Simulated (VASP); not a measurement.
A run of VASP 6.6.1:

The input INCAR:

```
SYSTEM = Hf2CO2
  ALGO = Fast
  DIPOL = 0.5 0.5 0.616
  EDIFF = 1E-7
  ENCUT = 520
  GGA = PS
  IDIPOL = 3
  ISIF = 2
  ISMEAR = 0
  IVDW = 12
  LASPH = .TRUE.
  LCHARG = .TRUE.
  LDIPOL = .TRUE.
  LELF = .TRUE.
  LREAL = .FALSE.
  LVACPOTAV = .TRUE.
  LVHAR = .TRUE.
  LWAVE = .FALSE.
  NBANDS = 26
  NELM = 100
  PREC = Accurate
  SIGMA = 0.04
```

The input KPOINTS:

```
k-points
0
G
  12 12 1
  0 0 0
```

Contents of POSCAR:

```
Hf2CO2
1.0
    3.2301815642      0.0000000000      0.0000000000
   -1.6150907821      2.7974192934      0.0000000000
    0.0000000000      0.0000000000     25.9800000000
O Hf C
2 2 1
Direct
    0.0000000000      0.0000000000      0.5282576649
    0.3333333333      0.6666666667      0.7048179164
    0.3333333333      0.6666666667      0.5638561938
    0.0000000000      0.0000000000      0.6689026867
    0.6666666667      0.3333333333      0.6163653016
```

Potentials or basis: VASP PAW PBE potentials, release 64 (O, Hf_pv, C).

Run with:

```bash
$ cat potpaw_PBE.64/O/POTCAR potpaw_PBE.64/Hf_pv/POTCAR potpaw_PBE.64/C/POTCAR > POTCAR
$ mpirun -np 1 vasp_std > vasp.out
```

Hardware: 1 thread of Intel(R) Xeon(R) 6975P-C (Granite Rapids), on a shared host.

Problem. Estimate the wall time of this run.

Solution. Run time: 78 s on 1 thread of Intel(R) Xeon(R) 6975P-C (Granite Rapids), with other jobs on the host, peak memory 0.4 GiB. Counts: scf iterations 23, k points 19.
